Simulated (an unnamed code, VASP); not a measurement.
# MoS2 (2H-MoS2 3 layers, 2H (AA')) in two plane-wave programs

Aim: how closely do two programs agree when they are given the same cell, functional and k mesh? Of the first pair: The structure shown is the start of the unnamed-code relaxation below; VASP solves that cell, so the two are compared at the walk's first step.

Calculated with the unnamed code; plane waves, with VASP 6.6.1 beside it; PBE with D3(BJ).

## Step 1: The starting structure

The cell holds 9 atoms: 6 S and 3 Mo. Cell: a = 3.180 Å, b = 3.180 Å, c = 62.588 Å, α = 90.0°, β = 90.0°, γ = 120.0°. Vacuum lies along c.

## Step 2: unnamed code: relaxation, PBE with D3(BJ)

The unnamed code runs on its default PAW (the set named soft_2) files.

The two programs are compared at the cell with which this relaxation starts, whose forces are those of its first step.

Contents of input.yaml:

```yaml
crystal:
  lattice:
    - [3.18, 0.0, 0.0]
    - [-1.59, 2.753960784, 0.0]
    - [0.0, 0.0, 62.587793216]
  atoms:
    - { symbol: S, position: [0.3333333333, 0.6666666667, 0.3738748212] }
    - { symbol: Mo, position: [0.0, 0.0, 0.399938991] }
    - { symbol: S, position: [0.3333333333, 0.6666666667, 0.4260031608] }
    - { symbol: S, position: [0.0, 0.0, 0.4739358302] }
    - { symbol: Mo, position: [0.3333333333, 0.6666666667, 0.5] }
    - { symbol: S, position: [0.0, 0.0, 0.5260641698] }
    - { symbol: S, position: [0.3333333333, 0.6666666667, 0.5739968392] }
    - { symbol: Mo, position: [0.0, 0.0, 0.600061009] }
    - { symbol: S, position: [0.3333333333, 0.6666666667, 0.6261251788] }
  periodic: [true, true, false]
kpoints:
  mp_grid: { grid: [12, 12, 1] }
hamiltonian:
  xc: pbe
  dispersion: d3bj
scf:
  occupations: { method: fermi_dirac, width: 0.05 }
  convergence: { dr2_threshold: 1.0e-09 }
relax:
  f_tol: 0.004
  max_steps: 90
  cell: {}
output:
  write_potential: true
  write_density: true
  volumetric_format: npy
```

Launch:

```sh
$ dft run input.yaml --threads 4 --pin off --max-ram 8192MiB --backend cpu --events-out ev --progress --plain --runs-dir out
```

Numbers of over 12 decimals in the logs are rounded to 6 here.

Log:

```text
Warning: relax.cell: scf.convergence.dr2_threshold = 1e-9 eV is looser than the 1.35336253919e-10 eV advised for a relaxation that steers and ends on the stress (1e-10 eV for each atom of the cell: 9, times the square of relax.cell.stress_2d_tol = 0.05 N/m over 25.8 Å (the atoms' height at the walk's start and 5 Å past either face), 1.939e-2 GPa, over a crystal's default 0.05). What an SCF threshold leaves in a stress goes as its square root, and in the free energy as the threshold itself, and one threshold admits the most on a small cell: [figures from the program's tests cut] Set scf.convergence.dr2_threshold to 1.35336253919e-10 eV or tighter. [rest of the remark cut]
Engine: dft, x86_64-unknown-linux-gnu
Pseudopotentials: kind: paw
Pseudopotential: S, paw, valence charge 6, recommended cutoff 420 eV (normal), S.paw
Pseudopotential: Mo, paw, valence charge 14, recommended cutoff 420 eV (normal), Mo.paw
Functional definition: PBE
  parameter kappa = 0.804
  parameter beta = 0.066725
  exchange = pbe_x(kappa = kappa, mu = beta*pi^2/3)
  correlation = pbe_c(beta = beta)
Crystal: 9 atoms, lattice volume = 548.119 Å³
Basis set: ecut = 420 eV, 10757 PW (Γ), exchange–correlation on 48×48×864 points (8 copies of the dense FFT grid, shifted against one another)
Bands: 48, of which v1, the nominal top of the filled ones, is band 39 counted from 1 (38 counted from 0)
Symmetry: 12 space group operations
Space group: P-6m2 (ITA 187), of the structure as read, at distance tolerance 8.2e-5 Å
k-points: 19 of 144 (time reversal used)
Non-local potential: S, projectors of the file, l = 0: 2, l = 1: 2, l = 2: 2
Non-local potential: Mo, projectors of the file, l = 0: 3, l = 1: 2, l = 2: 2, l = 3: 1
PAW form: soft (Blöchl's): semilocal exchange-correlation on the pseudo side does not see the compensation charge
PAW one-centre angular grid: S, 110 points (default); XC on 64 Gauss nodes
PAW one-centre angular grid: Mo, 590 points (default); XC on 64 Gauss nodes
Initial density: superposition of atomic densities (neutral atoms: chi_scale 0, normalization atom), corrected by the library's trained network
Initial wavefunctions: pseudopotential atomic-orbital guess
Functional: x = pbe(κ = 0.804, μ = 0.219515), c = pbe(β = 0.066725)
SCF iter   1: F=—  HF=-20291.509186 eV  |F-HF|=—  |Δ(HF+E_count)|=         —  Δρ=3.12e-3  dr2=1.30e-1  ethr=1.77e-3  ⟨swp⟩=14.7  Hψ=6310  notcnv=0
preconditioner: auto → Resta (q_TF=auto, 1.971 Å⁻¹)  ε∞=3.4  [insulator: Δε(μ)=1.055 eV  Ē_g=7.461 eV  σ=0.050 eV  W_gap=1.00  n_scr=38 (ndim 8)  ℏωp=11.7 eV  f_vac=0.689  D(μ)=0.00/eV (n_scr^D=0)  ε∞_Penn≈3.4  vacuum switching on, ρ_ref=4.0e-3 e/Å³]
SCF iter   2: F=—  HF=-20291.528113 eV  |F-HF|=—  |Δ(HF+E_count)|=   1.89e-2  Δρ=2.35e-3  dr2=1.49e-1  ethr=1.66e-4  ⟨swp⟩=4.2  Hψ=1966  notcnv=0  defer=25
SCF iter   3: F=—  HF=-20291.519170 eV  |F-HF|=—  |Δ(HF+E_count)|=   8.94e-3  Δρ=1.22e-3  dr2=3.43e-3  ethr=1.66e-4  ⟨swp⟩=2.9  Hψ=1562  notcnv=0  defer=25
SCF iter   4: F=—  HF=-20291.524113 eV  |F-HF|=—  |Δ(HF+E_count)|=   4.94e-3  Δρ=3.96e-4  dr2=2.27e-3  ethr=4.40e-6  ⟨swp⟩=3.1  Hψ=2024  notcnv=0  defer=25
SCF iter   5: F=—  HF=-20291.523873 eV  |F-HF|=—  |Δ(HF+E_count)|=   2.40e-4  Δρ=1.17e-4  dr2=2.04e-4  ethr=2.92e-6  ⟨swp⟩=2.6  Hψ=1373  notcnv=0  defer=25
SCF iter   6: F=—  HF=-20291.523872 eV  |F-HF|=—  |Δ(HF+E_count)|=   9.98e-7  Δρ=3.55e-5  dr2=1.02e-5  ethr=2.61e-7  ⟨swp⟩=3.2  Hψ=1880  notcnv=0  defer=25
SCF iter   7: F=—  HF=-20291.523875 eV  |F-HF|=—  |Δ(HF+E_count)|=   3.51e-6  Δρ=2.30e-5  dr2=8.66e-6  ethr=1.30e-8  ⟨swp⟩=3.5  Hψ=2013  notcnv=0  defer=25
SCF iter   8: F=—  HF=-20291.523868 eV  |F-HF|=—  |Δ(HF+E_count)|=   7.03e-6  Δρ=8.48e-6  dr2=9.48e-7  ethr=1.11e-8  ⟨swp⟩=2.5  Hψ=1379  notcnv=0  defer=25
SCF iter   9: F=—  HF=-20291.523890 eV  |F-HF|=—  |Δ(HF+E_count)|=   2.14e-5  Δρ=3.91e-6  dr2=1.83e-7  ethr=1.22e-9  ⟨swp⟩=3.1  Hψ=1788  notcnv=0  defer=25
SCF iter  10: F=—  HF=-20291.523890 eV  |F-HF|=—  |Δ(HF+E_count)|=   1.54e-8  Δρ=8.77e-7  dr2=7.72e-9  ethr=2.34e-10  ⟨swp⟩=3.3  Hψ=1888  notcnv=0  defer=25
[...]
SCF 1 converged in 11 iterations: F = -20291.523890 eV  dr2 = 5.98e-10
[...]
preconditioner: auto → Resta (q_TF=auto, 1.977 Å⁻¹)  ε∞=3.3  [insulator: Δε(μ)=1.008 eV  Ē_g=7.805 eV  σ=0.050 eV  W_gap=1.00  n_scr=38 (ndim 8)  ℏωp=11.8 eV  f_vac=0.698  D(μ)=0.00/eV (n_scr^D=0)  ε∞_Penn≈3.3  vacuum switching on, ρ_ref=4.4e-3 e/Å³]
[...]
SCF iter   7: F=—  HF=-20291.845931 eV  |F-HF|=—  |Δ(HF+E_count)|=   1.72e-5  Δρ=4.15e-6  dr2=5.19e-7  ethr=3.28e-9  ⟨swp⟩=3.1  Hψ=1561  notcnv=0
SCF iter   8: F=—  HF=-20291.845931 eV  |F-HF|=—  |Δ(HF+E_count)|=   3.90e-8  Δρ=1.74e-6  dr2=7.41e-8  ethr=6.65e-10  ⟨swp⟩=2.4  Hψ=1406  notcnv=0
SCF iter   9: F=—  HF=-20291.845931 eV  |F-HF|=—  |Δ(HF+E_count)|=  1.46e-10  Δρ=1.17e-6  dr2=2.09e-8  ethr=9.50e-11  ⟨swp⟩=3.2  Hψ=1674  notcnv=0
SCF iter  10: F=-20291.845931 eV  HF=-20291.845931 eV  |F-HF|=9.97e-10  |Δ(HF+E_count)|=   2.69e-9  Δρ=2.15e-7  dr2=4.46e-10  ethr=1.28e-12  ⟨swp⟩=11.2  Hψ=8493  notcnv=0
SCF 5 converged in 10 iterations: F = -20291.845931 eV  dr2 = 4.46e-10
relax step   5: F+E_penalty+E_count = -20291.84593093 eV  Δ(F+E_penalty+E_count) = -1.552e-4 eV  max|allowed force component| = 3.679e-3 eV/Å  Δτ_max = 0.0150 Å  P = -0.000 N/m  Ω = 538.160 Å³  energy of the carried Pulay correction = +3.069e-4 eV  fix = [c, alpha, beta]  reactions: c -0.000 N/m  (10 SCF iters, accepted)
Initial wavefunctions: pseudopotential atomic-orbital guess (no wavefunctions were taken with the density)
iter 1 solved again at ethr=8.78e-8 eV; its pass at ethr=3.10e-3 eV (dr2=6.85e-5 eV) is discarded
SCF iter   1: F=—  HF=-20291.845501 eV  |F-HF|=—  |Δ(HF+E_count)|=         —  Δρ=1.41e-5  dr2=1.61e-7  ethr=8.78e-8  ⟨swp⟩=7.2  Hψ=11402  notcnv=0
preconditioner: auto → Resta (q_TF=auto, 1.977 Å⁻¹)  ε∞=3.3  [insulator: Δε(μ)=1.007 eV  Ē_g=7.805 eV  σ=0.050 eV  W_gap=1.00  n_scr=38 (ndim 8)  ℏωp=11.8 eV  f_vac=0.698  D(μ)=0.00/eV (n_scr^D=0)  ε∞_Penn≈3.3  vacuum switching on, ρ_ref=4.4e-3 e/Å³]
SCF iter   2: F=—  HF=-20291.845607 eV  |F-HF|=—  |Δ(HF+E_count)|=   1.06e-4  Δρ=6.72e-6  dr2=3.79e-8  ethr=2.07e-10  ⟨swp⟩=4.1  Hψ=2777  notcnv=0
SCF iter   3: F=—  HF=-20291.845607 eV  |F-HF|=—  |Δ(HF+E_count)|=   3.18e-8  Δρ=2.08e-6  dr2=4.01e-8  ethr=4.86e-11  ⟨swp⟩=3.0  Hψ=1932  notcnv=0
SCF iter   4: F=—  HF=-20291.845607 eV  |F-HF|=—  |Δ(HF+E_count)|=   3.73e-9  Δρ=6.88e-7  dr2=1.66e-9  ethr=4.86e-11  ⟨swp⟩=2.7  Hψ=1497  notcnv=0
SCF iter   5: F=-20291.845607 eV  HF=-20291.845607 eV  |F-HF|=1.28e-9  |Δ(HF+E_count)|=  8.59e-10  Δρ=1.87e-7  dr2=9.56e-11  ethr=1.28e-12  ⟨swp⟩=14.7  Hψ=7892  notcnv=0
SCF 6 converged in 5 iterations: F = -20291.845607 eV  dr2 = 9.56e-11
relax step   6: F+E_penalty+E_count = -20291.84560685 eV  Δ(F+E_penalty+E_count) = +3.241e-4 eV  max|allowed force component| = 3.715e-3 eV/Å  Δτ_max = 0.0000 Å  P = +0.002 N/m  Ω = 538.160 Å³  fix = [c, alpha, beta]  reactions: c +0.000 N/m  stress off target by 2.32e-3 N/m on what of the cell is left free  SCF on the basis re-selected at this cell (its energy is not comparable with the rows above)  (5 SCF iters)
basis re-selected at this cell: Δ(F+E_penalty+E_count) = +3.241e-4 eV, ΔP = +0.003 N/m vs the last step (what re-selecting the basis moved, of the pressure what is left beyond the Pulay correction that the steps carried, after the strain that the cell walked since its last selection, with what the two solves' SCF thresholds leave and, on support functions, any second-order correction that the steps lacked; it is no m [...]
SCF converged after 5 iterations
Free energy (F): -20291.845607 eV
Harris-Foulkes:  -20291.845607 eV  (|F-HF|=1.28e-9)
Internal energy: -20291.845605 eV  (E = F + TS)
E sigma→0 (E₀):  -20291.845606 eV
Entropy (-TS):   -0.000002 eV (-0.000 meV/atom)
Fermi energy:    -4.846798 eV
--- Per-component energies (eV) ---
  E_band       = -1729.143718
  E_kinetic    = 1970.650544
  E_local      = -631959.242778  (includes V_loc(G=0)·N_el)
  E_nonlocal   = 597.684192
  E_hartree    = 314669.215064
  E_xc         = -1136.575021
  E_vxc        = -1216.457672  (∫ρ·V_xc dr)
  E_paw        = -13204.738186  (= ΣΔE_a)
  E_vpaw       = -460.208782  (= ΣTr[D̂ρ^β])
  E_aug_tail   = 0.000119  (compensation charges beyond the density's cutoff)
  E_ewald      = 308774.720910
  E_disp       = -3.560449  (pairwise vdW)
  E_smearing   = -0.000002  (= −TS)
  E_closure    = -0.000000  (closes the sum)
  Σ components = -20291.845607   (vs F -20291.845607, Δ=0.00e0)
--- Forces (eV/Å), atoms counted from 1 ---
  atom   1  S      0.00000000     0.00000000    -0.00127126
  atom   2  Mo     0.00000000     0.00000000    -0.00133108
  atom   3  S      0.00000000     0.00000000     0.00371543
  atom   4  S     -0.00000000     0.00000000    -0.00332118
  atom   5  Mo    -0.00000000    -0.00000000     0.00000000
  atom   6  S     -0.00000000    -0.00000000     0.00332118
  atom   7  S      0.00000000     0.00000000    -0.00371543
  atom   8  Mo     0.00000000    -0.00000000     0.00133108
  atom   9  S      0.00000000     0.00000000     0.00127126
  max |Σ_I F_I| component: 8.10e-17 eV/Å
--- 2D stress c σ (N/m, compression-positive) ---
        0.002324       0.000000      -0.000000
        0.000000       0.002324      -0.000000
       -0.000000      -0.000000       0.000000
  P = ½ c Tr σ = 0.0023 N/m
--- Band table (eV; the first three rows and the last of 19) ---
  k-point 0: bands = [... 35 lower, -6.9564, -6.2677, -5.6326, -5.3023, -3.1156, -3.1156, -3.0954, -3.0954, ... 5 higher]
  k-point 1: bands = [... 35 lower, -6.7049, -6.2701, -5.7279, -5.4922, -3.2243, -3.2131, -3.2018, -3.1275, ... 5 higher]
  k-point 2: bands = [... 35 lower, -6.6846, -6.3788, -6.1183, -6.0471, -3.7002, -3.5630, -3.3860, -3.3567, ... 5 higher]
  k-point 18: bands = [... 35 lower, -8.0088, -6.0098, -5.9350, -5.8676, -4.1469, -4.1366, -4.1356, -3.3410, ... 5 higher]
  the weakly bound empty levels are not read free of the cell's end (no_gap_told)
--- Relaxed structure (5 steps of the walk, 5 accepted, 1 SCFs on fresh bases) ---
  F+E_penalty+E_count = -20291.84560685 eV   max|allowed force component| = 3.715e-3 eV/Å   (the final SCF, on the basis selected at the relaxed cell)
  cell:  # Å, volume = 538.1598 Å³
    - [3.150979, -1.611001622094024e-18, 0]
    - [-1.575489, 2.728828, 0]
    - [0, 0, 62.587793216]
  atoms:
    - { symbol: S, position: [0.333333, 0.666667, 0.378210] }
    - { symbol: Mo, position: [-1.2090818547494238e-18, -2.1701890401338503e-17, 0.403259] }
    - { symbol: S, position: [0.333333, 0.666667, 0.428281] }
    - { symbol: S, position: [-3.839445414220051e-19, -2.1701890401338506e-17, 0.474990] }
    - { symbol: Mo, position: [0.333333, 0.666667, 0.5] }
    - { symbol: S, position: [3.8394454142190185e-19, -2.1701890401338512e-17, 0.525010] }
    - { symbol: S, position: [0.333333, 0.666667, 0.571719] }
    - { symbol: Mo, position: [1.209081854749316e-18, -2.1701890401338488e-17, 0.596741] }
    - { symbol: S, position: [0.333333, 0.666667, 0.621790] }
```

The job ended after 1.8 min (4 threads of Intel Xeon at 2.70GHz, shared host; peak memory 1.2 GiB).

In the SCF lines HF is the Harris–Foulkes energy and dr2 the Hartree energy of the density residual, in eV; the loop may stop once dr2 is under the threshold and the program's other checks hold. Hψ counts applications of the Hamiltonian.

(Part 1 of 2 ends here.)

[Lines on the potential files, build, host, timing and source positions are cut from VASP's logs without a mark.]

[Logs are printed without paths, hosts, clocks, repeated set-up lines and the standing remarks that a program may print on its own settings, such as how far it seeks lower states.]

[Hosts, paths, dates, database ids (printed as entryN), source tags and the programs' standing remarks are cut or masked in the printed files.]

[VASP runs that did not converge can be left out without a line of their own.]
